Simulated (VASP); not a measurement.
# ZrBr3 (Im-3m) in VASP: further runs

The runs below take ZrBr3 through relaxation of cell and atoms, single point, with PBE.

All numbers are computed with VASP 6.6.1; they aren't measurements. Logs are shortened: lines on timing, memory, paths and dates and some standing lists are left out, and cuts for length are marked.

**1. The cell of the first run**

It takes space group Im-3m (No. 229, cubic). Conventional cell: a = 6.425 Å, b = 6.425 Å, c = 6.425 Å, α = 90.00°, β = 90.00°, γ = 90.00°. Within 4.2 Å of Zr (site symmetry m-3m) lie 6 Br at 3.21 Å. Br (site symmetry 4/mmm) has 2 Zr at 3.21 Å and 4 Br at 3.21 Å within 4.2 Å.

The cell was generated, and may not be a known phase.

**2. Relaxation of cell and atoms, PBE**

The input, INCAR:

```
SYSTEM = ZrBr3
PREC     = Accurate       ! precision mode
ENCUT    = 500            ! plane-wave cutoff, eV
EDIFF    = 1E-7           ! SCF threshold, eV
ISMEAR   = 0              ! smearing method
SIGMA    = 0.1            ! smearing width, eV
LREAL    = .FALSE.        ! projectors in reciprocal space
LASPH    = .TRUE.         ! aspherical terms in the spheres
NELM     = 120            ! most SCF steps
ALGO     = Normal         ! electronic algorithm
ISIF     = 3              ! what is computed and relaxed
LWAVE    = .FALSE.        ! write WAVECAR
LCHARG   = .FALSE.        ! write CHGCAR
GGA      = PE             ! functional
IBRION   = 2              ! ionic algorithm
NSW      = 90             ! ionic steps
EDIFFG   = -0.04          ! ionic threshold
GGA_COMPAT= .FALSE.      
NELMIN   = 4
```

The input, KPOINTS:

```
Automatic mesh
0
G
  4 4 4
  0 0 0
```

The input, POSCAR:

```
ZrBr3
1.0
   -3.2124329900      3.2124329900      3.2124329900
    3.2124329900     -3.2124329900      3.2124329900
    3.2124329900      3.2124329900     -3.2124329900
Zr Br
1 3
Direct
    0.0000000000      0.0000000000      0.0000000000
    0.0000000000      0.5000000000      0.5000000000
    0.5000000000      0.0000000000      0.5000000000
    0.5000000000      0.5000000000      0.0000000000
```

Potentials or basis: VASP PAW PBE potentials, release 64 (Zr_sv, Br).

Launch:

```console
$ cat potpaw_PBE.64/Zr_sv/POTCAR potpaw_PBE.64/Br/POTCAR > POTCAR
$ mpirun -np 1 vasp_std > vasp.out
```

OUTCAR:

```text
SYSTEM = ZrBr3
   PREC = Accurate
   ENCUT = 500
   EDIFF = 1E-7
   ISMEAR = 0
   LREAL = .FALSE.
   LASPH = .TRUE.
   NELM = 120
   ISIF = 3
   GGA = PE
   IBRION = 2
   NSW = 90
   EDIFFG = -0.04
   NELMIN = 4

 ion  position               nearest neighbor table
   1  0.000  0.000  0.000-   2 3.21   3 3.21   4 3.21   2 3.21   3 3.21   4 3.21
   2  0.000  0.500  0.500-   1 3.21   1 3.21
   3  0.500  0.000  0.500-   1 3.21   1 3.21
   4  0.500  0.500  0.000-   1 3.21   1 3.21

  LATTYP: Found a body centered cubic cell.
 ALAT       =     6.4248659800

  Lattice vectors:

 A1 = (  -3.2124329900,   3.2124329900,   3.2124329900)
 A2 = (   3.2124329900,  -3.2124329900,   3.2124329900)
 A3 = (   3.2124329900,   3.2124329900,  -3.2124329900)

Analysis of symmetry for initial positions (statically):
=====================================================================
 Subroutine PRICEL returns:
 Original cell was already a primitive cell.

 Routine SETGRP: Setting up the symmetry group for a
 body centered cubic supercell.

 Subroutine GETGRP returns: Found 48 space group operations
 (whereof 48 operations were pure point group operations)
 out of a pool of 48 trial point group operations.

The static configuration has the point symmetry O_h .

Analysis of symmetry for dynamics (positions and initial velocities):
=====================================================================
 Subroutine PRICEL returns:
 Original cell was already a primitive cell.

 Routine SETGRP: Setting up the symmetry group for a
 body centered cubic supercell.

 Subroutine GETGRP returns: Found 48 space group operations
 (whereof 48 operations were pure point group operations)
 out of a pool of 48 trial point group operations.

The dynamic configuration has the point symmetry O_h .

 Subroutine INISYM returns: Found 48 space group operations
 (whereof 48 operations are pure point group operations),
 and found     1 'primitive' translations

----------------------------------------------------------------------------------------

                                     Primitive cell

  volume of cell :     132.6057

  direct lattice vectors                    reciprocal lattice vectors
    -3.212432990  3.212432990  3.212432990     0.000000000  0.155645270  0.155645270
     3.212432990 -3.212432990  3.212432990     0.155645270  0.000000000  0.155645270
     3.212432990  3.212432990 -3.212432990     0.155645270  0.155645270  0.000000000

  length of vectors
     5.564097155  5.564097155  5.564097155     0.220115652  0.220115652  0.220115652

  position of ions in fractional coordinates (direct lattice)
     0.000000000  0.000000000  0.000000000
     0.000000000  0.500000000  0.500000000
     0.500000000  0.000000000  0.500000000
     0.500000000  0.500000000  0.000000000

  ion indices of the primitive-cell ions
   primitive index   ion index
                 1           1
                 2           2
                 3           3
                 4           4

----------------------------------------------------------------------------------------

 KPOINTS: Automatic mesh

Automatic generation of k-mesh.
 Grid dimensions read from file:
 generate k-points for:    4    4    4

 Generating k-lattice:

  Cartesian coordinates                     Fractional coordinates (reciprocal lattice)
     0.000000000  0.038911317  0.038911317     0.250000000  0.000000000  0.000000000
     0.038911317  0.000000000  0.038911317     0.000000000  0.250000000  0.000000000
     0.038911317  0.038911317  0.000000000     0.000000000  0.000000000  0.250000000

  Length of vectors
     0.055028913  0.055028913  0.055028913

  Shift w.r.t. Gamma in fractional coordinates (k-lattice)
     0.000000000  0.000000000  0.000000000

 Subroutine IBZKPT returns following result:
 ===========================================

 Found      8 irreducible k-points:

 Following reciprocal coordinates:
            Coordinates               Weight
  0.000000  0.000000  0.000000      1.000000
  0.250000  0.000000  0.000000     12.000000
  0.500000  0.000000  0.000000      6.000000
  0.250000  0.250000  0.000000     24.000000
  0.250000  0.250000  0.250000      2.000000
 -0.250000  0.250000  0.250000      6.000000
  0.500000  0.500000  0.250000     12.000000
  0.500000  0.500000  0.500000      1.000000
   k-points           NKPTS =      8   k-points in BZ     NKDIM =      8   number of bands    NBANDS=     20
   number of dos      NEDOS =    301   number of ions     NIONS =      4
   total plane-waves  NPLWV =  74088
   dimension x,y,z NGX =    42 NGY =   42 NGZ =   42
   dimension x,y,z NGXF=    84 NGYF=   84 NGZF=   84
   ions per type =               1   3
   NGX,Y,Z   is equivalent  to a cutoff of  12.55, 12.55, 12.55 a.u.
   NGXF,Y,Z  is equivalent  to a cutoff of  25.10, 25.10, 25.10 a.u.
 SYSTEM =  ZrBr3
   PREC   = accura    normal or accurate (medium, high low for compatibility)
   ISTART =      0    job   : 0-new  1-cont  2-samecut
   ICHARG =      2    charge: 1-file 2-atom 10-const
   ISPIN  =      1    spin polarized calculation?
   LNONCOLLINEAR =      F non collinear calculations
   LSORBIT =      F    spin-orbit coupling
   LASPH  =      T    aspherical Exc in radial PAW
   ENCUT  =  500.0 eV  36.75 Ry    6.06 a.u.  10.14 10.14 10.14*2*pi/ulx,y,z
   NELM   =    120;   NELMIN=  4; NELMDL= -5     # of ELM steps
   EDIFF  = 0.1E-06   stopping-criterion for ELM
   LREAL  =      F    real-space projection
   EDIFFG = -.4E-01   stopping-criterion for IOM
   NSW    =     90    number of steps for IOM
   IBRION =      2    ionic relax: 0-MD 1-quasi-New 2-CG
   NFREE  =      1    steps in history (QN), initial steepest desc. (CG)
   ISIF   =      3    stress and relaxation
   ISYM   =      2    0-nonsym 1-usesym 2-fastsym
   POTIM  = 0.5000    time-step for ionic-motion
   TEBEG  =    0.0;   TEEND  =   0.0 temperature during run
   PSTRESS=    0.0 pullay stress
   NELECT =      33.0000    total number of electrons
   NUPDOWN=      -1.0000    fix difference up-down
   EMIN   =  10.00;   EMAX   =-10.00  energy-range for DOS
   EFERMI =   0.00;   METHOD = LEGACY
   ISMEAR =     0;   SIGMA  =   0.10  broadening in eV -4-tet -1-fermi 0-gaus
   EFERMI_NEDOS =   21; number of points for ismear=-14 and -15
   IALGO  =     38    algorithm
   IMIX   =      4    mixing-type and parameters
     AMIX     =   0.40;   BMIX     =  1.00
     AMIX_MAG =   1.60;   BMIX_MAG =  1.00
  volume/ion in A,a.u.               =      33.15       223.72
  Fermi-wavevector in a.u.,A,eV,Ry     =   1.029735  1.945917 14.426990  1.060354
  Thomas-Fermi vector in A             =   2.163797
   LORBIT       =      0    0 simple, 1 ext, 2 COOP (PROOUT), +10 PAW based schemes
   GGA     = PE    functional components
   LHFCALC =     F    Hartree Fock is set to
   AEXX    =    0.0000 exact exchange contribution
   IVDW    =     0    specifies the selected vdW correction
   LEPSILON=     F    determine dielectric tensor
   LRPA    =     F    only Hartree local field effects (RPA)
 conjugate gradient relaxation of ions
 non-spin polarized calculation
 Gauss-broadening in eV      SIGMA  =   0.10
  energy-cutoff  :      500.00
  volume of cell :      132.61
 maximum number of plane-waves:      3396
 NGX is ok and might be reduce to    42
   NGX = 21   NGY = 21   NGZ = 21

--------------------------------------- Ionic step        1  -------------------------------------------

 number of electron      33.0000008 magnetization

 Free energy of the ion-electron system (eV)
  ---------------------------------------------------
  ext. energy  EPLUGINS =         0.00000000
  ---------------------------------------------------
  free energy    TOTEN  =       -13.18910697 eV

  energy without entropy =      -13.15149012  energy(sigma->0) =      -13.17029855

------------------------ aborting loop because EDIFF is reached ----------------------------------------

  FORCE on cell =-STRESS in cart. coord.  units (eV):
  Direction    XX          YY          ZZ          XY          YZ          ZX
  --------------------------------------------------------------------------------------
  -------------------------------------------------------------------------------------
  Total       -4.0017771     -4.0017771     -4.0017771      0.0000000      0.0000000     -0.0000000
  in kB      -48.3505323    -48.3505323    -48.3505323      0.0000000      0.0000000     -0.0000000
  external PRESSURE =     -48.3505323 kB  Pullay stress =       0.0000000 kB

 VOLUME and BASIS-vectors are now :
 -----------------------------------------------------------------------------
  energy-cutoff  :      500.00
  volume of cell :      132.61
      direct lattice vectors                 reciprocal lattice vectors
    -3.212432990  3.212432990  3.212432990     0.000000000  0.155645270  0.155645270
     3.212432990 -3.212432990  3.212432990     0.155645270  0.000000000  0.155645270
     3.212432990  3.212432990 -3.212432990     0.155645270  0.155645270  0.000000000
[... 39 lines left out ...]
 POSITION                                       TOTAL-FORCE (eV/Angst)
 -----------------------------------------------------------------------------------
      0.00000      0.00000      0.00000        -0.000000      0.000000     -0.000000
      3.05739      0.00000      0.00000         0.000000      0.000000      0.000000
      0.00000      3.05739      0.00000        -0.000000     -0.000000     -0.000000
      3.05739      3.05739      0.00000         0.000000      0.000000      0.000000
 -----------------------------------------------------------------------------------
    total drift:                               -0.000000     -0.000000      0.000000

  FREE ENERGIE OF THE ION-ELECTRON SYSTEM (eV)
  ---------------------------------------------------
  free  energy   TOTEN  =       -13.5570902274 eV

  energy  without entropy=      -13.5287397357  energy(sigma->0) =      -13.54291498

--------------------------------------- Ionic step        3  -------------------------------------------

 number of electron      33.0000002 magnetization

 Free energy of the ion-electron system (eV)
  ---------------------------------------------------
  ext. energy  EPLUGINS =         0.00000000
  ---------------------------------------------------
  free energy    TOTEN  =       -13.56667528 eV

  energy without entropy =      -13.53879524  energy(sigma->0) =      -13.55273526

 E-fermi :   4.3781     XC(G=0):  -9.1736

 val. band max:        4.3474582464   @ k =   0.5000   0.5000   0.5000
 cond. band min:       4.4109402438   @ k =   0.2500   0.0000   0.0000
 fundamental gap:      0.0634819974
 Fermi energy:         4.3780917309

 k-point     1 :       0.0000    0.0000    0.0000
  band No.  band energies     occupation
      1     -46.7034      2.00000
      2     -24.6443      2.00000
      3     -24.6443      2.00000
      4     -24.6443      2.00000
      5     -12.0766      2.00000
      6     -10.4450      2.00000
[... 12 lines left out ...]
     19       4.1307      1.99953
     20       4.5487      0.01582
[... 181 lines left out ...]
 POSITION                                       TOTAL-FORCE (eV/Angst)
 -----------------------------------------------------------------------------------
      0.00000      0.00000      0.00000         0.000000     -0.000000      0.000000
      3.03240      0.00000      0.00000        -0.000000      0.000000      0.000000
      0.00000      3.03240      0.00000        -0.000000      0.000000     -0.000000
      0.00000      0.00000      3.03240         0.000000     -0.000000      0.000000
 -----------------------------------------------------------------------------------
    total drift:                               -0.000000      0.000000     -0.000000

  FREE ENERGIE OF THE ION-ELECTRON SYSTEM (eV)
  ---------------------------------------------------
  free  energy   TOTEN  =       -13.5666752789 eV

  energy  without entropy=      -13.5387952364  energy(sigma->0) =      -13.55273526

 reached required accuracy - stopping structural energy minimisation
```

It took 3.2 min on 1 thread of Intel Xeon 8481C, shared host; peak memory 0.28 GiB.

Results:

```
Free energy                           : -13.5667 eV
Relaxed volume                        : 27.88 Å³/atom
Relaxed cell                          : a = 5.252 Å, b = 5.252 Å, c = 5.252 Å, α = 109.47°, β = 109.47°, γ = 109.47°
Space group after relaxing (to 0.1 Å) : Im-3m (No. 229)
Energy gained by relaxing             : 94.4 meV/atom
Ionic steps                           : 3
Pressure after relaxing               : -0.1 GPa
Band gap on the k mesh                : zero (an odd number of electrons rules out a gap without spin polarisation)
```

Step by step:
```
step  energy change (eV)  largest force (eV/Å)  pressure (GPa)  volume (Å³)
   1              0.0000                0.0000           -4.84       132.61
   2             -0.3680                0.0000           -1.02       114.32
   3             -0.3776                0.0000           -0.07       111.54
```

Final structure:
```yaml
crystal:
  lattice:
    - [-3.03240, 3.03240, 3.03240]
    - [3.03240, -3.03240, 3.03240]
    - [3.03240, 3.03240, -3.03240]
  atoms:
    - { symbol: Zr, position: [0.00000, 0.00000, 0.00000] }
    - { symbol: Br, position: [0.00000, 0.50000, 0.50000] }
    - { symbol: Br, position: [0.50000, 0.00000, 0.50000] }
    - { symbol: Br, position: [0.50000, 0.50000, 0.00000] }
```

Caveat: the volume moved by over 15 % at a fixed basis, so the end points are rough; the highest band is partly filled, so the run has too few bands; an odd number of electrons without spin polarisation forces a metal; a magnetic or distorted state may lie lower.

**3. Single point, PBE**

The input, INCAR:

```
SYSTEM = ZrBr3
PREC = Accurate ; ENCUT = 500
EDIFF = 1E-6 ; ISMEAR = 0
SIGMA = 0.1 ; LREAL = .FALSE.
LASPH = .TRUE. ; NELM = 120
ALGO = Normal ; ISIF = 2
LWAVE = .FALSE. ; LCHARG = .TRUE.
GGA = PE ; LELF = .TRUE.
LVHAR = .TRUE. ; NBANDS = 24
GGA_COMPAT = .FALSE.
```

KPOINTS is that of step 2.

POSCAR is that of step 2.

Potentials or basis: VASP PAW PBE potentials, release 64 (Zr_sv, Br).

Launch:

```console
$ cat potpaw_PBE.64/Zr_sv/POTCAR potpaw_PBE.64/Br/POTCAR > POTCAR
$ mpirun -np 1 vasp_std > vasp.out
```

Wall time 43 s (1 thread of Intel Xeon 8481C, shared host); peak memory 0.25 GiB.

The run converged. Its results:

```yaml
Free_energy: -13.1894 eV
Pressure: -4.8 GPa
Band_gap_on_the_k_mesh: zero (an odd number of electrons rules out a gap without spin polarisation)
```

Levels at points of the mesh, in eV from the Fermi level:
```tsv
k point	band 14	band 15	band 16	band 17	band 18	band 19
(0.00, 0.00, 0.00)	-0.37	-0.37	-0.37	-0.30	-0.30	-0.30
(0.50, 0.00, 0.00)	-2.48	-2.26	-0.53	0.14	0.17	0.37
(0.50, 0.50, 0.50)	-0.23	-0.23	-0.23	-0.02	-0.02	-0.02
```

Caveat: the cell stands under tension; an odd number of electrons without spin polarisation forces a metal; a magnetic or distorted state may lie lower.

The gap in the log of VASP goes by the Fermi energy; the results here count the filled bands.